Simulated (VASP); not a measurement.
Relaxed, unreconstructed slabs of HfC (rock salt). Calculation: PBE GGA, VASP's PBE PAW potentials (set 64) (plane waves; VASP).

Slab and bulk use different k-meshes, so the surface energy is good to a few per cent at best.

Q: Order the faces (100) [16 atoms], (110) [20 atoms] by surface energy, lowest first.

A: (100) [16 atoms] (1.72 J/m²), (110) [20 atoms] (3.58 J/m²)

Q: And what are their work functions?

A: (100) [16 atoms] 4.08 eV, (110) [20 atoms] 3.61 eV.

Runs of the series that failed, ran out of time, didn't relax or are held back are left out, and each face is given by its thickest slab.

The cell is a thin slab with vacuum, built from HfC (rock salt).
